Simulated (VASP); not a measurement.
**GW-BSE spectrum of BN (Qingsongite)**

What does the electron-hole attraction do to the spectrum of BN (Qingsongite)? The cell is of the zinc-blende type, one of the forms listed for this formula. The start is a cell from a database of measured crystal structures.

Program: VASP 6.6.1. Level of theory: PBE; plane waves and PAW (N_GW, B_GW), in the first sound run; inputs show where later runs differ. Results are calculated unless marked as measured.

## (1) Starting point

It takes space group F-43m (No. 216, cubic). The conventional cell has a = 3.615 Å, b = 3.615 Å, c = 3.615 Å, α = 90.00°, β = 90.00°, γ = 90.00°. Nearest to N lie 4 B at 1.57 Å. Nearest to B lie 4 N at 1.57 Å. Farther neighbours and most contacts between anions are not listed.

As a file:

```
N B
1.0
     0.00000    1.80750    1.80750
     1.80750    0.00000    1.80750
     1.80750    1.80750    0.00000
N B
1 1
Direct
  0.75000 0.75000 0.75000
  0.00000 0.00000 0.00000
```

## (2) Ground state

The orbitals come from a self-consistent PBE run with a tight EDIFF and a narrow smearing. KPOINTS_OPT adds the bands along a path, which shows whether the mesh holds the band edges.

INCAR

```
SYSTEM = BN
PREC = Accurate
ENCUT = 450
EDIFF = 1E-08
NELM = 100
ISMEAR = 0
SIGMA = 0.01
LREAL = .FALSE.
ALGO = Normal
GGA = PE
NBANDS = 10
LORBIT = 11
LWAVE = .TRUE.
LCHARG = .FALSE.
KPAR = 8
```

POSCAR

```
BN
1.0
    0.0000000000      1.8075000000      1.8075000000
    1.8075000000      0.0000000000      1.8075000000
    1.8075000000      1.8075000000      0.0000000000
N B
1 1
Direct
    0.7500000000      0.7500000000      0.7500000000
    0.0000000000      0.0000000000      0.0000000000
```

KPOINTS

```
Automatic mesh
0
Gamma
4 4 4
0 0 0
```

KPOINTS_OPT

```
Line mode
12
Line-mode
Reciprocal
  0.00000000   0.00000000   0.00000000 GAMMA
  0.50000000   0.00000000   0.50000000 X

  0.50000000   0.00000000   0.50000000 X
  0.50000000   0.25000000   0.75000000 W

  0.50000000   0.25000000   0.75000000 W
  0.37500000   0.37500000   0.75000000 K

  0.37500000   0.37500000   0.75000000 K
  0.00000000   0.00000000   0.00000000 GAMMA

  0.00000000   0.00000000   0.00000000 GAMMA
  0.50000000   0.50000000   0.50000000 L

  0.50000000   0.50000000   0.50000000 L
  0.62500000   0.25000000   0.62500000 U

  0.62500000   0.25000000   0.62500000 U
  0.50000000   0.25000000   0.75000000 W

  0.50000000   0.25000000   0.75000000 W
  0.50000000   0.50000000   0.50000000 L

  0.50000000   0.50000000   0.50000000 L
  0.37500000   0.37500000   0.75000000 K

  0.62500000   0.25000000   0.62500000 U
  0.50000000   0.00000000   0.50000000 X
```

The projector-augmented-wave data sets are N_GW and B_GW (PBE family, release 64).

Started as:

```console
> mpirun -np 8 vasp_std
```

Output:

```text
[banner, memory and clock lines left out]
running    8 mpi-ranks, on    1 nodes
 distrk:  each k-point on    1 cores,    8 groups
 distr:  one band on    1 cores,    1 groups

 POSCAR found type information on POSCAR N B
 POSCAR found :  2 types and       2 ions
|                                                                             |
|           W    W    AA    RRRRR   N    N  II  N    N   GGGG   !!!           |
|           W    W   A  A   R    R  NN   N  II  NN   N  G    G  !!!           |
|           W    W  A    A  R    R  N N  N  II  N N  N  G       !!!           |
|           W WW W  AAAAAA  RRRRR   N  N N  II  N  N N  G  GGG   !            |
|           WW  WW  A    A  R   R   N   NN  II  N   NN  G    G                |
|           W    W  A    A  R    R  N    N  II  N    N   GGGG   !!!           |
|                                                                             |
|     For optimal performance we recommend to set                             |
|       NCORE = 2 up to number-of-cores-per-socket                            |
|     NCORE specifies how many cores store one orbital (NPAR=cpu/NCORE).      |
|     This setting can greatly improve the performance of VASP for DFT.       |
|     The default, NCORE=1 might be grossly inefficient on modern             |
|     multi-core architectures or massively parallel machines. Do your        |
|     Unfortunately you need to use the default for GW and RPA                |
|     calculations (for HF NCORE is supported but not extensively tested      |
|     yet).                                                                   |
|                                                                             |

 LDA part: xc-table for (Slater+PW92), standard interpolation
 POSCAR, INCAR and KPOINTS ok, starting setup
 FFT: planning ... GRIDC
 FFT: planning ... GRID_SOFT
 FFT: planning ... GRID
 WAVECAR not read
 entering main loop
       N       E                     dE             d eps       ncg     rms          rms(c)
DAV:   1     0.192386562825E+02    0.19239E+02   -0.50334E+03   160   0.811E+02
DAV:   2    -0.175895843096E+02   -0.36828E+02   -0.35138E+02   190   0.216E+02
DAV:   3    -0.183333725172E+02   -0.74379E+00   -0.74272E+00   200   0.280E+01
DAV:   4    -0.183358908213E+02   -0.25183E-02   -0.25180E-02   188   0.163E+00
DAV:   5    -0.183359104249E+02   -0.19604E-04   -0.19603E-04   188   0.146E-01    0.612E+00
DAV:   6    -0.174662019549E+02    0.86971E+00   -0.28896E+00   224   0.144E+01    0.232E+00
DAV:   7    -0.173862635179E+02    0.79938E-01   -0.91462E-02   222   0.313E+00    0.119E+00
DAV:   8    -0.173720556856E+02    0.14208E-01   -0.40093E-02   216   0.199E+00    0.144E-01
DAV:   9    -0.173724998201E+02   -0.44413E-03   -0.10935E-03   186   0.317E-01    0.378E-02
DAV:  10    -0.173725005898E+02   -0.76971E-06   -0.90359E-05   176   0.103E-01    0.945E-03
DAV:  11    -0.173725051747E+02   -0.45849E-05   -0.72669E-06   196   0.261E-02    0.367E-03
DAV:  12    -0.173725050101E+02    0.16463E-06   -0.82597E-07   206   0.965E-03    0.473E-04
DAV:  13    -0.173725050664E+02   -0.56281E-07   -0.26246E-08   186   0.157E-03    0.753E-05
DAV:  14    -0.173725050805E+02   -0.14163E-07   -0.81318E-10   106   0.304E-04    0.296E-05
DAV:  15    -0.173725050798E+02    0.72077E-09   -0.75767E-11   104   0.141E-04
   1 F= -.17372505E+02 E0= -.17372505E+02  d E =-.300236E-46
 Start KPOINTS_OPT (optional k-point list driver)
k-point batch [1-8\120]
       N       E                     dE             ncg
DAV:   1     0.519400595369E+03   -0.60754E+03      160
DAV:   2     0.896661866100E+02   -0.42973E+03      208
DAV:   3     0.811071108934E+02   -0.85591E+01      192
DAV:   4     0.810641229612E+02   -0.42988E-01      182
DAV:   5     0.810637859731E+02   -0.33699E-03      186
DAV:   6     0.810637823989E+02   -0.35742E-05      202
DAV:   7     0.810637823570E+02   -0.41942E-07      186
DAV:   8     0.810637823557E+02   -0.12885E-08      174
[...]
k-point batch [113-120\120]
       N       E                     dE             ncg
DAV:   1     0.228407631086E+03   -0.33126E+04      160
DAV:   2    -0.541813451399E+02   -0.28259E+03      182
DAV:   3    -0.601033795182E+02   -0.59220E+01      222
DAV:   4    -0.601153522657E+02   -0.11973E-01      180
DAV:   5    -0.601154210178E+02   -0.68752E-04      204
DAV:   6    -0.601154214956E+02   -0.47786E-06      188
DAV:   7    -0.601154214978E+02   -0.21460E-08      232
 writing wavefunctions
```

Wall time 2.6 s (8 MPI ranks of AMD EPYC 7R43, shared host); peak memory 0.64 GiB; 16 s of CPU time.

Lines that name or quote the potential files are left out of all logs, and their timing lines are given in words.

OUTCAR, selected parts (step 2):

```text
ion  position               nearest neighbor table
   1  0.750  0.750  0.750-   2 1.57   2 1.57   2 1.57   2 1.57
   2  0.000  0.000  0.000-   1 1.57   1 1.57   1 1.57   1 1.57

  LATTYP: Found a face centered cubic cell.
 ALAT       =     3.6150000000

 Subroutine GETGRP returns: Found 24 space group operations
 (whereof 24 operations were pure point group operations)

The static configuration has the point symmetry T_d .

 Found      8 irreducible k-points:

   k-points           NKPTS =      8   k-points in BZ     NKDIM =      8   number of bands    NBANDS=     10

   dimension x,y,z NGX =    18 NGY =   18 NGZ =   18
   dimension x,y,z NGXF=    36 NGYF=   36 NGZF=   36

   ENCUT  =  450.0 eV  33.07 Ry    5.75 a.u.   4.42  4.42  4.42*2*pi/ulx,y,z

   NELECT =       8.0000    total number of electrons

 k-points in reciprocal lattice and weights: Automatic mesh
   0.00000000  0.00000000  0.00000000       0.016
   0.25000000  0.00000000  0.00000000       0.125
   0.50000000  0.00000000  0.00000000       0.062
   0.25000000  0.25000000  0.00000000       0.094
   0.50000000  0.25000000  0.00000000       0.375
  -0.25000000  0.25000000  0.00000000       0.188
   0.50000000  0.50000000  0.00000000       0.047
  -0.25000000  0.50000000  0.25000000       0.094

 average (electrostatic) potential at core
       1 -59.2746       2 -24.4149

 E-fermi :   7.5973

 k-point     1 :       0.0000    0.0000    0.0000
  band No.  band energies     occupation
      1     -12.7510      2.00000
      2       7.4978      2.00000
      3       7.4978      2.00000
      4       7.4978      2.00000
      5      16.2903      0.00000
      6      16.2903      0.00000
      7      16.2903      0.00000
      8      17.8320      0.00000
      9      32.2171      0.00000
    ...

 k-point     2 :       0.2500    0.0000    0.0000
  band No.  band energies     occupation
      1     -11.2719      2.00000
      2       2.0086      2.00000
      3       6.3648      2.00000
      4       6.3648      2.00000
      5      17.1225      0.00000
      6      17.8150      0.00000
      7      17.8150      0.00000
      8      21.0632      0.00000
      9      30.9306      0.00000
    ...

 k-point     3 :       0.5000    0.0000    0.0000
  band No.  band energies     occupation
      1      -8.5292      2.00000
      2      -3.2147      2.00000
      3       5.5483      2.00000
      4       5.5483      2.00000
      5      17.6192      0.00000
      6      18.1821      0.00000
      7      18.1821      0.00000
      8      22.7533      0.00000
      9      30.9431      0.00000
    ...

  Total        0.0007259      0.0007259      0.0007259     -0.0000000      0.0000000     -0.0000000
  in kB        0.0984792      0.0984792      0.0984792     -0.0000000      0.0000000     -0.0000000
  external PRESSURE =       0.0984792 kB  Pullay stress =       0.0000000 kB

  energy-cutoff  :      450.00
  volume of cell :       11.81
      direct lattice vectors                 reciprocal lattice vectors
     0.000000000  1.807500000  1.807500000    -0.276625173  0.276625173  0.276625173
     1.807500000  0.000000000  1.807500000     0.276625173 -0.276625173  0.276625173
     1.807500000  1.807500000  0.000000000     0.276625173  0.276625173 -0.276625173

 POSITION                                       TOTAL-FORCE (eV/Angst)
 -----------------------------------------------------------------------------------
      2.71125      2.71125      2.71125        -0.000000     -0.000000     -0.000000
      0.00000      0.00000      0.00000         0.000000      0.000000      0.000000
 -----------------------------------------------------------------------------------
    total drift:                               -0.000001     -0.000001     -0.000001

  FREE ENERGIE OF THE ION-ELECTRON SYSTEM (eV)
  ---------------------------------------------------
  free  energy   TOTEN  =       -17.3725050798 eV

  energy  without entropy=      -17.3725050798  energy(sigma->0) =      -17.37250508

 total charge
# of ion       s       p       d       tot
------------------------------------------
    1        1.173   2.697   0.000   3.869
    2        0.636   1.262   0.000   1.898
--------------------------------------------------
tot          1.809   3.959   0.000   5.768

[... 3 further parts left out ...]
```

This step gave:

| Item | Value |
| --- | --- |
| free energy (TOTEN) | -17.37 eV |
| Fermi energy | 7.597 eV |
| pressure | 0.009848 GPa |
| least gap on mesh and path | 4.436 eV |
| least direct gap on mesh and path | 8.792 eV |

The highest empty bands on the path are converged less tightly, to about 0.1 eV. Electronic bands along the path, in eV, zero at the valence-band top; v1 is the highest filled band, c1 the lowest empty one:

```csv
point,v3,v2,v1,c1,c2,c3,c4
Γ,0.00,0.00,0.00,8.79,8.79,8.79,10.33
0.55 of the way,-4.55,-3.33,-3.33,6.48,11.19,14.02,14.02
X,-8.94,-4.92,-4.92,4.44,9.20,17.92,17.92
0.55 of the way,-8.44,-5.90,-5.85,6.83,11.16,15.94,17.28
W,-7.61,-6.98,-6.53,9.59,13.29,14.48,14.65
0.55 of the way,-8.00,-7.49,-4.95,7.98,13.03,14.71,16.51
K,-8.14,-7.68,-4.08,6.89,12.86,15.82,16.67
0.55 of the way,-5.15,-3.44,-0.91,10.36,10.56,10.91,13.33
Γ,0.00,0.00,0.00,8.79,8.79,8.79,10.33
0.55 of the way,-6.17,-1.26,-1.26,9.70,10.44,10.44,13.87
L,-10.71,-1.95,-1.95,10.12,10.68,10.68,15.26
0.55 of the way,-9.82,-4.83,-3.00,8.64,13.03,13.07,15.55
U,-8.14,-7.68,-4.08,6.89,12.86,15.82,16.67
0.55 of the way,-7.94,-7.41,-5.26,8.36,13.11,14.45,16.26
W,-7.61,-6.98,-6.53,9.59,13.29,14.48,14.65
0.55 of the way,-9.89,-4.47,-3.21,9.64,11.02,13.92,15.71
L,-10.71,-1.95,-1.95,10.12,10.68,10.68,15.26
0.45 of the way,-10.09,-4.10,-2.73,9.08,12.33,12.44,15.62
K,-8.14,-7.68,-4.08,6.89,12.86,15.82,16.67
jump to U,-8.14,-7.68,-4.08,6.89,12.86,15.82,16.67
0.45 of the way,-8.68,-6.15,-4.66,5.53,10.33,17.22,17.48
X,-8.94,-4.92,-4.92,4.44,9.20,17.92,17.92
```

Of the projections kept (N, B), the largest for each band there; the rest of the weight can lie on other orbitals:

```csv
point,v3,v2,v1,c1,c2,c3,c4
Γ,N 0.86,N 0.86,N 0.86,B 0.93,B 0.93,B 0.93,N 0.74
X,N 0.54,N 0.62,N 0.62,B 0.56,B 0.91,B 0.57,B 0.57
W,B 0.51,N 0.66,N 0.54,N 0.87,B 0.74,B 1.00,B 0.52
K,N 0.51,N 0.58,N 0.64,B 0.56,B 0.59,B 0.61,B 0.63
Γ,N 0.86,N 0.86,N 0.86,B 0.93,B 0.93,B 0.93,N 0.74
L,N 0.50,N 0.72,N 0.72,B 0.60,B 0.79,B 0.79,N 0.79
```

The electronic bands as a text plot (rows in eV, shown from -8.0 to 10.3 only):

```
   10.0 | +    +   +        +  ++ +  +++++++      +  +++++     +
    9.2 |+      +++  ++    +   +++ +++      +    + ++     +     +
    8.4 |++            +  +       +          +             +
    7.7 |  ++       +                         + +           +
    6.9 |               ++                     +             +
    6.1 |    ++                                               +
    5.4 |      +   +                                           +
    4.6 |       +++                                             +
    3.8 |
    3.1 |
    2.3 |
    1.5 |
    0.8 |
    0.0 |*                     *****
   -0.7 | *                   * ** ***
   -1.5 |  *                 * **     ***
   -2.3 |   *              **  *    *    ***           ****
   -3.0 |    *            *                ***       **    *
   -3.8 |     *          *    *      *      * **      *   * **
   -4.6 |    * ***      *    *                  *   **     *  ***
   -5.3 |     *   **   *    * *              *     *            *
   -6.1 |           * *    * *        *          *  *       *  *
   -6.9 |      *     **   *                   *  ***          *
   -7.6 |       *    *****  *          *       ****          *
         Γ       X    W  K        Γ      L     U  W     L   K|U X
```

The cell has a gap of 4.44 eV on mesh and path.

## (3) Empty bands

ALGO = Exact makes the empty bands from the converged ground state in one step. LOPTICS writes the k-derivatives of the orbitals (WAVEDER), which give the long-wavelength limit of the screening.

INCAR

```
SYSTEM = BN
PREC = Accurate
ENCUT = 450
ISMEAR = 0
SIGMA = 0.01
LREAL = .FALSE.
GGA = PE
NBANDS = 32
ALGO = Exact
NELM = 1
LWAVE = .TRUE.
LCHARG = .FALSE.
LOPTICS = .TRUE.
NEDOS = 1000
CSHIFT = 0.1
```

POSCAR is that of step 2.

KPOINTS is that of step 2.

Started as:

```console
> mpirun -np 8 vasp_std
```

Output:

```text
[banner, memory and clock lines left out]
running    8 mpi-ranks, on    1 nodes
 distrk:  each k-point on    8 cores,    1 groups
 distr:  one band on    1 cores,    8 groups

 POSCAR found type information on POSCAR N B
 POSCAR found :  2 types and       2 ions
 [... a notice as in an earlier step ...]

 LDA part: xc-table for (Slater+PW92), standard interpolation
 found WAVECAR, reading the header
  number of bands has changed, file:    10 present:    32
  trying to continue reading WAVECAR, but it might fail
 POSCAR, INCAR and KPOINTS ok, starting setup
 FFT: planning ... GRIDC
 FFT: planning ... GRID_SOFT
 FFT: planning ... GRID
 reading WAVECAR
 random initialization beyond band           10
 the WAVECAR file was read successfully
 initial charge from wavefunction
 entering main loop
       N       E                     dE             d eps       ncg     rms          rms(c)
DIA:   1    -0.173725050794E+02   -0.17373E+02    0.00000E+00     0   0.000E+00
   1 F= -.17372505E+02 E0= -.17372505E+02  d E =-.108462E-11
 writing wavefunctions
 optical routines
 imaginary and real dielectric function
 recalculating local potential from charge density
 direction            1
 direction            2
 direction            3
```

Elapsed: 1.4 s, on 8 MPI ranks; peak memory 0.57 GiB; 6.1 s of CPU time.

From OUTCAR (step 3):

```text
The static configuration has the point symmetry T_d .

 Found      8 irreducible k-points:

   k-points           NKPTS =      8   k-points in BZ     NKDIM =      8   number of bands    NBANDS=     32

   NELECT =       8.0000    total number of electrons

 E-fermi :   7.5418

 k-point     1 :       0.0000    0.0000    0.0000
  band No.  band energies     occupation
      1     -12.7510      2.00000
      2       7.4978      2.00000
      3       7.4978      2.00000
      4       7.4978      2.00000
      5      16.2903      0.00000
      6      16.2903      0.00000
      7      16.2903      0.00000
      8      17.8319      0.00000
      9      32.2171      0.00000
    ...

 k-point     2 :       0.2500    0.0000    0.0000
  band No.  band energies     occupation
      1     -11.2719      2.00000
      2       2.0086      2.00000
      3       6.3648      2.00000
      4       6.3648      2.00000
      5      17.1225      0.00000
      6      17.8150      0.00000
      7      17.8150      0.00000
      8      21.0632      0.00000
      9      30.9257      0.00000
    ...

  Total        0.0007385      0.0007385      0.0007385     -0.0000000      0.0000000     -0.0000000
  in kB        0.1001840      0.1001840      0.1001840     -0.0000000      0.0000000     -0.0000000
  external PRESSURE =       0.1001840 kB  Pullay stress =       0.0000000 kB

  FREE ENERGIE OF THE ION-ELECTRON SYSTEM (eV)
  ---------------------------------------------------
  free  energy   TOTEN  =       -17.3725050794 eV

  energy  without entropy=      -17.3725050794  energy(sigma->0) =      -17.37250508

 plasma frequency squared (from intraband transitions) (eV^2)
  --------------------------------------------------------------------------------------
       0.000      -0.000      -0.000
       0.000       0.000       0.000
      -0.000       0.000       0.000

[... 13 parts as in an earlier step ...]
```

The gap is read on the k-mesh alone, so it is an upper bound where the band edges lie off the mesh.

A gap read on the k-mesh alone can miss the band edges.

Numbers from this step:

| Quantity | Value |
| --- | --- |
| gap on the k-mesh | 4.436 eV |
| least direct gap on the k-mesh | 8.792 eV |

WAVECAR now holds 32 bands for 8 electrons. Its independent-particle dielectric tensor has xx, yy, zz = 5.4, 5.4, 5.4 on this mesh, which isn't tested for convergence in mesh or bands and lacks local fields.

(Continued in part 2 of 3.)

[Lines on the potential files, build, host, timing and source positions are cut from VASP's logs without a mark.]

[Logs are printed without paths, hosts, clocks, repeated set-up lines and the standing remarks that a program may print on its own settings, such as how far it seeks lower states.]

[Hosts, paths, dates, database ids (printed as entryN), source tags and the programs' standing remarks are cut or masked in the printed files.]

[Pressures printed for these runs are not shown converged in the cutoff: they can be off by several GPa and have the wrong sign.]

[In band tables of VASP the shares of atoms and orbitals are scaled to a sum of 1 inside the atoms' spheres.]
